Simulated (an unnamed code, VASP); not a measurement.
## WSe2 in two plane-wave programs

One calculation is typed for both programs; each brings its own data sets. How far apart do they land? Of the first pair: The structure shown is the start of the unnamed-code relaxation below; VASP solves that cell, so the two are compared at the walk's first step.

Main program and level: unnamed code; plane waves, with VASP 6.6.1 beside it; r2SCAN with D3(BJ).

## Step 1: Set-up

The structure is hexagonal, space group P6_3/mmc (No. 194). Conventional cell: a = 3.170 Å, b = 3.170 Å, c = 13.050 Å, α = 90.00°, β = 90.00°, γ = 120.00°. Se has 3 W at 2.48 Å nearest. W has 6 Se at 2.48 Å nearest. Farther neighbours and most contacts between anions are not listed.

## Step 2: unnamed code: relaxation, r2SCAN with D3(BJ)

The unnamed code runs on its default PAW (the set named soft_2) files.

The two programs are compared at the cell with which this relaxation starts, whose forces are those of its first step.

Input file input.yaml:

```yaml
crystal:
  lattice:
    - [3.17, 0.0, 0.0]
    - [-1.585, 2.74530053, 0.0]
    - [0.0, 0.0, 13.05]
  atoms:
    - { symbol: Se, position: [0.3333333333, 0.6666666667, 0.0] }
    - { symbol: W, position: [0.0, 0.0, 0.1287356322] }
    - { symbol: Se, position: [0.3333333333, 0.6666666667, 0.2574712644] }
    - { symbol: Se, position: [0.0, 0.0, 0.5] }
    - { symbol: W, position: [0.3333333333, 0.6666666667, 0.6287356322] }
    - { symbol: Se, position: [0.0, 0.0, 0.7574712644] }
kpoints:
  mp_grid: { grid: [8, 8, 2] }
scf:
  occupations: { method: fixed }
  max_iter: 120
hamiltonian:
  xc: r2scan
  dispersion: d3bj
output: {}
relax:
  f_tol: 0.01
  max_steps: 40
  cell: { fix: [a, b, angles] }
```

The run is started by

```bash
$ dft run input.yaml --threads 4 --pin off --max-ram 10240MiB --backend cpu --events-out ev --progress --plain --runs-dir out
```

Numbers of over 12 decimals in the logs are rounded to 6 here.

Output:

```text
Warning: the engine holds no damping parameters fitted to this dispersion correction and functional, so the run takes those fitted to r2scan beside the three-body term, which d3bj leaves out (hamiltonian.dispersion, under Limitations)
Engine: dft, x86_64-unknown-linux-gnu
Pseudopotentials: kind: paw
Pseudopotential: Se, paw, valence charge 16, recommended cutoff 500 eV (meta_gga), Se.paw
Pseudopotential: W, paw, valence charge 14, recommended cutoff 500 eV (meta_gga), W.paw
Functional definition: r2SCAN
  parameter k0 = 0.174
  parameter k1 = 0.065
  parameter a1 = 4.9479
  exchange = r2scan_x(k0 = k0, k1 = k1, a1 = a1)
  correlation = r2scan_c
Crystal: 6 atoms, lattice volume = 113.569 Å³
Basis set: ecut = 500 eV, 2885 PW (Γ), exchange–correlation on 96×96×384 points (64 copies of the dense FFT grid, shifted against one another)
Bands: 56, of which v1, the nominal top of the filled ones, is band 46 counted from 1 (45 counted from 0)
Symmetry: 24 space group operations
Space group: P63/mmc (ITA 194), of the structure as read, at distance tolerance 4.8e-5 Å
k-points: 20 of 128
Non-local potential: Se, projectors of the file, l = 0: 2, l = 1: 2, l = 2: 3, l = 3: 1
Non-local potential: W, projectors of the file, l = 0: 3, l = 1: 2, l = 2: 2, l = 3: 1
PAW form: soft (Blöchl's): semilocal exchange-correlation on the pseudo side does not see the compensation charge
PAW frozen core: Se, regenerated for the run's functional (the file was generated under x = pbe(κ = 0.804, μ = 0.219515), c = pbe(β = 0.066725))
PAW frozen core: W, regenerated for the run's functional (the file was generated under x = pbe(κ = 0.804, μ = 0.219515), c = pbe(β = 0.066725))
PAW one-centre angular grid: Se, 590 points (default); XC on 160 Gauss nodes
PAW one-centre angular grid: W, 590 points (default); XC on 160 Gauss nodes
Initial density: superposition of atomic densities (neutral atoms: chi_scale 0, normalization atom), corrected by the library's trained network
Initial wavefunctions: pseudopotential atomic-orbital guess
Functional: x = r2scan, c = r2scan; τ floored in thin density (d = 2e-4 eV/Å³)
SCF iter   1: F=—  HF=-42711.542745 eV  |F-HF|=—  |Δ(HF+E_count)|=         —  Δρ=6.40e-3  dr2=3.02e-2  dr2_τ=1.16e-1  ethr=1.77e-3  ⟨swp⟩=5.0  Hψ=3503  notcnv=0  defer=133
preconditioner: auto → Resta (q_TF=auto, 2.634 Å⁻¹)  ε∞=5.4  [insulator: Δε(μ)=1.350 eV  Ē_g=9.978 eV  n_scr=40 (ndim 8)  ℏωp=20.9 eV  f_vac=0.039  ε∞_Penn≈5.4]
SCF iter   2: F=—  HF=-42711.697494 eV  |F-HF|=—  |Δ(HF+E_count)|=   1.55e-1  Δρ=4.29e-3  dr2=9.34e-3  dr2_τ=1.05e-3  ethr=3.29e-5  ⟨swp⟩=2.9  Hψ=2245  notcnv=0  defer=153
SCF iter   3: F=—  HF=-42711.707060 eV  |F-HF|=—  |Δ(HF+E_count)|=   9.57e-3  Δρ=1.56e-3  dr2=1.44e-3  dr2_τ=1.03e-4  ethr=1.02e-5  ⟨swp⟩=2.0  Hψ=1388  notcnv=0  defer=137
automatic band count: iteration 3 solves 55 bands in place of 56: the levels show a gap, and the empty bands left out lie too high to hold charge; the band table lists the bands solved (type scf.n_extra_bands for more)
SCF iter   4: F=—  HF=-42711.708467 eV  |F-HF|=—  |Δ(HF+E_count)|=   1.41e-3  Δρ=1.97e-4  dr2=5.17e-5  dr2_τ=2.61e-6  ethr=1.56e-6  ⟨swp⟩=2.0  Hψ=1587  notcnv=0  defer=138
SCF iter   5: F=—  HF=-42711.708466 eV  |F-HF|=—  |Δ(HF+E_count)|=   1.14e-6  Δρ=1.02e-4  dr2=2.27e-5  dr2_τ=1.29e-6  ethr=5.62e-8  ⟨swp⟩=2.0  Hψ=1945  notcnv=0  defer=49
SCF iter   6: F=—  HF=-42711.708468 eV  |F-HF|=—  |Δ(HF+E_count)|=   2.00e-6  Δρ=3.85e-5  dr2=1.95e-6  dr2_τ=1.15e-7  ethr=2.46e-8  ⟨swp⟩=2.0  Hψ=1272  notcnv=0  defer=40
SCF iter   7: F=—  HF=-42711.708468 eV  |F-HF|=—  |Δ(HF+E_count)|=   8.72e-7  Δρ=1.03e-5  dr2=1.21e-7  dr2_τ=3.51e-9  ethr=2.11e-9  ⟨swp⟩=2.5  Hψ=1877  notcnv=0  defer=40
SCF iter   8: F=-42711.708469 eV  HF=-42711.708469 eV  |F-HF|=1.85e-9  |Δ(HF+E_count)|=   1.02e-7  Δρ=1.39e-6  dr2=2.41e-9  dr2_τ=2.06e-10  ethr=1.09e-10  ⟨swp⟩=5.0  Hψ=3524  notcnv=0
SCF 1 converged in 8 iterations: F = -42711.708469 eV  dr2 = 2.41e-9
  greatest PAW one-centre occupation: 1.000 electrons in one spin orbital (limit 2), on the Se atom at site 5 (counted from 0), in its partial waves of l = 2
relax step   1: F+E_penalty+E_count = -42711.70846860 eV  Δ(F+E_penalty+E_count) = +0.000e0 eV  max|allowed force component| = 5.929e-1 eV/Å  Δτ_max = 0.0000 Å  P = +10.930 GPa  Ω = 113.569 Å³  fix = [a, b, alpha, beta, gamma]  reactions: a +13.237, b +13.237 GPa  (8 SCF iters, dr2 threshold 1.00e-7 eV, accepted)
[...]
relax step   3: F+E_penalty+E_count = -42711.74855015 eV  Δ(F+E_penalty+E_count) = -3.128e-2 eV  max|allowed force component| = 1.751e-2 eV/Å  Δτ_max = 0.0357 Å  P = +7.049 GPa  Ω = 116.516 Å³  energy of the carried Pulay correction = -6.090e-4 eV  fix = [a, b, alpha, beta, gamma]  reactions: a +10.689, b +10.689 GPa  (6 SCF iters, dr2 threshold 6.00e-7 eV, accepted)
[...]
relax step   4: F+E_penalty+E_count = -42711.74970684 eV  Δ(F+E_penalty+E_count) = -1.157e-3 eV  max|allowed force component| = 3.476e-4 eV/Å  Δτ_max = 0.0103 Å  P = +7.160 GPa  Ω = 115.805 Å³  energy of the carried Pulay correction = -4.635e-4 eV  fix = [a, b, alpha, beta, gamma]  reactions: a +10.766, b +10.766 GPa  (6 SCF iters, dr2 threshold 1.34e-7 eV, accepted)
[...]
relax step   5: F+E_penalty+E_count = -42711.74974326 eV  Δ(F+E_penalty+E_count) = -3.642e-5 eV  max|allowed force component| = 2.318e-4 eV/Å  Δτ_max = 0.0013 Å  P = +7.192 GPa  Ω = 115.705 Å³  energy of the carried Pulay correction = -4.431e-4 eV  fix = [a, b, alpha, beta, gamma]  reactions: a +10.788, b +10.788 GPa  (6 SCF iters, dr2 threshold 7.07e-9 eV, accepted)
[...]
relax step   6: F+E_penalty+E_count = -42711.75021291 eV  Δ(F+E_penalty+E_count) = -4.697e-4 eV  max|allowed force component| = 2.396e-4 eV/Å  Δτ_max = 0.0000 Å  P = +7.194 GPa  Ω = 115.705 Å³  fix = [a, b, alpha, beta, gamma]  reactions: a +10.788, b +10.788 GPa  stress off target by 5.30e-3 GPa on what of the cell is left free  SCF on the basis re-selected at this cell (its energy is not comparable with the rows above)  (5 SCF iters)
basis re-selected at this cell: Δ(F+E_penalty+E_count) = -4.697e-4 eV, ΔP = +0.002 GPa vs the last step (what re-selecting the basis moved, of the pressure what is left beyond the Pulay correction that the steps carried, after the strain that the cell walked since its last selection, with what the two solves' SCF thresholds leave and, on support functions, any second-order correction that the steps lacked; it is no measure of the basis error at this ecutwfc). The dense FFT grid was sized anew with the basis: this SCF ran on 24×24×100 points, the steps before it on 24×24×96, so part of this shift can come from that change (see relax.cell in the input reference). [rest of the remark cut]
SCF converged after 5 iterations
Free energy (F): -42711.750213 eV
Harris-Foulkes:  -42711.750213 eV  (|F-HF|=8.73e-11)
Internal energy: -42711.750213 eV  (E = F + TS)
E sigma→0 (E₀):  -42711.750213 eV
Fermi energy:    13.278015 eV
--- Per-component energies (eV) ---
  E_band       = -1689.030763
  E_kinetic    = 1390.288683
  E_local      = -11337.002231  (includes V_loc(G=0)·N_el)
  E_nonlocal   = -2376.895785
  E_hartree    = 5488.880535
  E_xc         = -897.073521
  E_vxc        = -950.885205  (∫ρ·V_xc dr)
  E_paw        = -24887.204045  (= ΣΔE_a)
  E_vpaw       = 559.995901  (= ΣTr[D̂ρ^β])
  E_aug_tail   = -0.000946  (compensation charges beyond the density's cutoff)
  E_vtau       = 47.708070  (kinetic-family band-sum trace: ∫τ·v_τ [+ j·A + Jᵃ·Aᵃ] dr)
  E_ewald      = -10083.118818
  E_disp       = -1.389107  (pairwise vdW)
  E_core_change = -8.234979  (= ΣΔE_core)
  E_smearing   = -0.000000  (= −TS)
  E_closure    = -0.000000  (closes the sum)
  Σ components = -42711.750213   (vs F -42711.750213, Δ=0.00e0)
--- Forces (eV/Å), atoms counted from 1 ---
  atom   1  Se    -0.00000000     0.00000000    -0.00023962
  atom   2  W      0.00000000     0.00000000     0.00000000
  atom   3  Se    -0.00000000     0.00000000     0.00023962
  atom   4  Se     0.00000000    -0.00000000    -0.00023962
  atom   5  W      0.00000000     0.00000000     0.00000000
  atom   6  Se     0.00000000     0.00000000     0.00023962
  max |Σ_I F_I| component: 5.20e-18 eV/Å
--- Stress (GPa, compression-positive) ---
       10.788422       0.000000       0.000000
        0.000000      10.788422       0.000000
        0.000000       0.000000       0.005299
  P = ⅓ Tr σ = 7.1940 GPa (71.940 kbar)
--- Relaxed structure (5 steps of the walk, 5 accepted, 1 SCFs on fresh bases) ---
  F+E_penalty+E_count = -42711.75021291 eV   max|allowed force component| = 2.396e-4 eV/Å   (the final SCF, on the basis selected at the relaxed cell)
  cell:  # Å, volume = 115.7054 Å³
    - [3.170000, 0, 0.0]
    - [-1.585000, 2.745301, 0.0]
    - [0.0, 0.0, 13.295499]
  atoms:
    - { symbol: Se, position: [0.333333, 0.666667, -1.5183769620375359e-5] }
    - { symbol: W, position: [9.25185853962003e-18, -5.08852219630634e-17, 0.1287356322] }
    - { symbol: Se, position: [0.333333, 0.666667, 0.257486] }
    - { symbol: Se, position: [9.25185853962003e-18, -5.08852219630634e-17, 0.499985] }
    - { symbol: W, position: [0.333333, 0.666667, 0.628736] }
    - { symbol: Se, position: [9.25185853962003e-18, -5.08852219630634e-17, 0.757486] }
```

Elapsed: 7.1 s, on 4 threads of AMD EPYC 9R45 (Zen 5), shared host; peak memory 0.84 GiB.

Reading the cycles: dr2 is the Hartree energy of the density residual (eV), the measure of convergence; HF is the Harris–Foulkes estimate of the energy, which meets the free energy F at convergence.

## Step 3: VASP: single point, r2SCAN with D3(BJ), start cell, pair 1

The same cell, functional and mesh now go to VASP, with its own data sets.

Lines of VASP's logs that name or quote its potential files are left out.

Input file INCAR:

```
SYSTEM = WSe2
PREC = Accurate
ENCUT = 580
EDIFF = 1E-06
NELM = 120
ISMEAR = 0
SIGMA = 0.01
LREAL = .FALSE.
ALGO = Normal
METAGGA = R2SCAN
IVDW = 12
VDW_S6 = 1
VDW_S8 = 0.78981345
VDW_A1 = 0.49484001
VDW_A2 = 5.73083694
LASPH = .TRUE.
NBANDS = 24
LORBIT = 11
LWAVE = .FALSE.
LCHARG = .FALSE.
ISIF = 2
GGA_COMPAT = .FALSE.
EFERMI = MIDGAP
LMIXTAU = .TRUE.
KPAR = 2
```

Input file POSCAR:

```
WSe2
1.0
    3.1700000000      0.0000000000      0.0000000000
   -1.5850000000      2.7453010000      0.0000000000
    0.0000000000      0.0000000000     13.0500000000
Se W
4 2
Direct
    0.3333332119      0.6666664238      0.0000000000
    0.3333332119      0.6666664238      0.2574712644
    0.0000000000      0.0000000000      0.5000000000
    0.0000000000      0.0000000000      0.7574712644
    0.0000000000      0.0000000000      0.1287356322
    0.3333332119      0.6666664238      0.6287356322
```

Input file KPOINTS:

```
Automatic mesh
0
Gamma
8 8 2
0 0 0
```

The projector-augmented-wave data sets are Se and W (PBE family, release 64).

The run is started by

```bash
$ mpirun -np 2 vasp_std
```

Output:

```text
[banner, memory and clock lines left out]
running    2 mpi-ranks, on    1 nodes
 distrk:  each k-point on    1 cores,    2 groups
 distr:  one band on    1 cores,    1 groups

 POSCAR found type information on POSCAR SeW
 POSCAR found :  2 types and       6 ions
|                                                                             |
|               ----> ADVICE to this user running VASP <----                  |
|                                                                             |
|     You enforced a specific xc type in the INCAR file but a different       |
|     [... a line on the potential file left out ...]
|     I HOPE YOU KNOW WHAT YOU ARE DOING!                                     |
|                                                                             |

 LDA part: xc-table for (None), standard interpolation
 POSCAR, INCAR and KPOINTS ok, starting setup
 FFT: planning ... GRIDC
 FFT: planning ... GRID_SOFT
 FFT: planning ... GRID
 WAVECAR not read
 entering main loop
       N       E                     dE             d eps       ncg     rms          rms(c)
DAV:   1     0.854020852209E+02    0.85402E+02   -0.17494E+04   960   0.149E+03
DAV:   2    -0.151418603209E+03   -0.23682E+03   -0.22915E+03  1312   0.298E+02
DAV:   3    -0.167797789275E+03   -0.16379E+02   -0.16266E+02  1288   0.719E+01
DAV:   4    -0.168085986905E+03   -0.28820E+00   -0.28739E+00  1264   0.110E+01
DAV:   5    -0.168092241627E+03   -0.62547E-02   -0.62486E-02  1336   0.136E+00    0.324E+01
DAV:   6    -0.168624538452E+03   -0.53230E+00   -0.65069E+00  1336   0.125E+01    0.156E+01
DAV:   7    -0.164062446210E+03    0.45621E+01   -0.50241E+00  1288   0.130E+01    0.859E+00
DAV:   8    -0.163943723141E+03    0.11872E+00   -0.10380E+00  1312   0.674E+00    0.790E-01
DAV:   9    -0.163323638695E+03    0.62008E+00   -0.19477E-01  1184   0.304E+00    0.809E-01
DAV:  10    -0.162917128268E+03    0.40651E+00   -0.10572E-01   992   0.254E+00    0.714E-01
DAV:  11    -0.163048921264E+03   -0.13179E+00   -0.28451E-02  1120   0.136E+00    0.693E-01
DAV:  12    -0.163335644713E+03   -0.28672E+00   -0.23145E-01   992   0.334E+00    0.203E-01
DAV:  13    -0.163340481637E+03   -0.48369E-02   -0.99259E-03  1264   0.714E-01    0.267E-01
DAV:  14    -0.163338449240E+03    0.20324E-02   -0.18891E-03  1168   0.289E-01    0.190E-01
DAV:  15    -0.163341168335E+03   -0.27191E-02   -0.59465E-03  1288   0.435E-01    0.976E-02
DAV:  16    -0.163340603049E+03    0.56529E-03   -0.24336E-03  1064   0.394E-01    0.153E-01
DAV:  17    -0.163341354232E+03   -0.75118E-03   -0.44679E-04  1152   0.196E-01    0.927E-02
DAV:  18    -0.163341330726E+03    0.23506E-04   -0.13105E-04  1312   0.597E-02    0.512E-02
DAV:  19    -0.163341378534E+03   -0.47808E-04   -0.16490E-04  1176   0.870E-02    0.986E-03
DAV:  20    -0.163341387725E+03   -0.91916E-05   -0.27957E-05  1288   0.291E-02    0.171E-02
DAV:  21    -0.163341386223E+03    0.15028E-05   -0.18204E-06   688   0.107E-02    0.957E-03
DAV:  22    -0.163341387429E+03   -0.12063E-05   -0.43093E-06  1016   0.130E-02    0.276E-03
DAV:  23    -0.163341389252E+03   -0.18230E-05   -0.19597E-06   720   0.115E-02    0.952E-04
DAV:  24    -0.163341389104E+03    0.14828E-06   -0.26418E-07   624   0.405E-03
   1 F= -.16475684E+03 E0= -.16475684E+03  d E =0.000000E+00
```

From OUTCAR (step 3):

```text
ion  position               nearest neighbor table
   1  0.333  0.667  0.000-   5 2.48   5 2.48   5 2.48
   2  0.333  0.667  0.257-   5 2.48   5 2.48   5 2.48
   3  0.000  0.000  0.500-   6 2.48   6 2.48   6 2.48
   4  0.000  0.000  0.757-   6 2.48   6 2.48   6 2.48
   5  0.000  0.000  0.129-   1 2.48   2 2.48   1 2.48   1 2.48   2 2.48   2 2.48
   6  0.333  0.667  0.629-   3 2.48   4 2.48   3 2.48   3 2.48   4 2.48   4 2.48

  LATTYP: Found a hexagonal cell.
 ALAT       =     3.1700000000
 C/A-ratio  =     4.1167192429

 Subroutine GETGRP returns: Found 24 space group operations
 (whereof  6 operations were pure point group operations)

The static configuration has the point symmetry C_3v.
 The point group associated with its full space group is D_6h.

 Found     20 irreducible k-points:

   k-points           NKPTS =     20   k-points in BZ     NKDIM =     20   number of bands    NBANDS=     24

   dimension x,y,z NGX =    28 NGY =   28 NGZ =  108
   dimension x,y,z NGXF=    56 NGYF=   56 NGZF=  216

   ENCUT  =  580.0 eV  42.63 Ry    6.53 a.u.   6.22  6.22 25.63*2*pi/ulx,y,z

   NELECT =      36.0000    total number of electrons

 k-points in reciprocal lattice and weights: Automatic mesh
   0.00000000  0.00000000  0.00000000       0.008
   0.12500000  0.00000000  0.00000000       0.047
   0.25000000  0.00000000  0.00000000       0.047
   0.37500000  0.00000000  0.00000000       0.047
   0.50000000  0.00000000  0.00000000       0.023
   0.12500000  0.12500000  0.00000000       0.047
   0.25000000  0.12500000  0.00000000       0.094
   0.37500000  0.12500000  0.00000000       0.094
   0.25000000  0.25000000  0.00000000       0.047
[...]
0.25000000  0.25000000  0.50000000       0.047
   0.37500000  0.25000000  0.50000000       0.047

 average (electrostatic) potential at core
       1 -57.0919       2 -57.0919       3 -57.0919       4 -57.0919       5 -45.5902
       6 -45.5902

 E-fermi :   6.2706

 k-point     1 :       0.0000    0.0000    0.0000
  band No.  band energies     occupation
    ...
     14       4.3767      2.00000
     15       4.3767      2.00000
     16       4.4226      2.00000
     17       4.4226      2.00000
     18       5.5914      2.00000
     19       8.9927      0.00000
     20       8.9927      0.00000
     21       9.0462      0.00000
     22       9.0462      0.00000
     23       9.0655      0.00000
    ...

 k-point     2 :       0.1250    0.0000    0.0000
  band No.  band energies     occupation
    ...
     14       3.9885      2.00000
     15       4.1321      2.00000
     16       4.3358      2.00000
     17       4.7521      2.00000
     18       5.2708      2.00000
     19       8.1759      0.00000
     20       8.5055      0.00000
     21       8.6130      0.00000
     22       8.6946      0.00000
     23       8.7565      0.00000
    ...

 k-point     3 :       0.2500    0.0000    0.0000
  band No.  band energies     occupation
    ...
     14       3.9797      2.00000
     15       4.0267      2.00000
     16       4.0596      2.00000
     17       4.1752      2.00000
     18       4.3704      2.00000
     19       7.2439      0.00000
     20       8.1732      0.00000
     21       8.1900      0.00000
     22       8.4331      0.00000
     23       8.6098      0.00000
    ...

 Edisp (eV)   -1.41545

  Total       9.00163     9.00163     4.20222    -0.00000     0.00000    -0.00000
  in kB     126.99071   126.99075    59.28288    -0.00000     0.00000    -0.00000
  external pressure =      104.42 kB  Pullay stress =        0.00 kB

  energy-cutoff  :      580.00
  volume of cell :      113.57
      direct lattice vectors                 reciprocal lattice vectors
     3.170000000  0.000000000  0.000000000     0.315457413  0.182129391  0.000000000
    -1.585000000  2.745301000  0.000000000     0.000000000  0.364258783  0.000000000
     0.000000000  0.000000000 13.050000000     0.000000000  0.000000000  0.076628352

 POSITION                                       TOTAL-FORCE (eV/Angst)
 -----------------------------------------------------------------------------------
     -0.00000      1.83020      0.00000        -0.000000      0.000000     -0.555290
     -0.00000      1.83020      3.36000         0.000000      0.000000      0.555290
      0.00000      0.00000      6.52500         0.000000      0.000000     -0.555290
      0.00000      0.00000      9.88500         0.000000      0.000000      0.555290
      0.00000      0.00000      1.68000        -0.000000     -0.000000     -0.000000
     -0.00000      1.83020      8.20500        -0.000000     -0.000000      0.000000
 -----------------------------------------------------------------------------------
    total drift:                                0.000000      0.000478      0.000002

  FREE ENERGIE OF THE ION-ELECTRON SYSTEM (eV)
  ---------------------------------------------------
  free  energy   TOTEN  =      -164.7568417410 eV

  energy  without entropy=     -164.7568417410  energy(sigma->0) =     -164.75684174

 total charge
# of ion       s       p       d       tot
------------------------------------------
    1        1.478   2.433   0.083   3.993
    2        1.478   2.433   0.083   3.993
    3        1.478   2.433   0.083   3.993
    4        1.478   2.433   0.083   3.993
    5        0.544   0.701   4.344   5.589
    6        0.544   0.701   4.344   5.589
--------------------------------------------------
tot          7.000  11.133   9.018  27.151

[... 3 further parts left out ...]
```

The run ends at a pressure of 10.44 GPa, with forces up to 0.56 eV/Å.

(Part 1 of 2 ends here.)

[Lines on the potential files, build, host, timing and source positions are cut from VASP's logs without a mark.]

[Logs are printed without paths, hosts, clocks, repeated set-up lines and the standing remarks that a program may print on its own settings, such as how far it seeks lower states.]

[Hosts, paths, dates, database ids (printed as entryN), source tags and the programs' standing remarks are cut or masked in the printed files.]

[VASP runs that did not converge can be left out without a line of their own.]
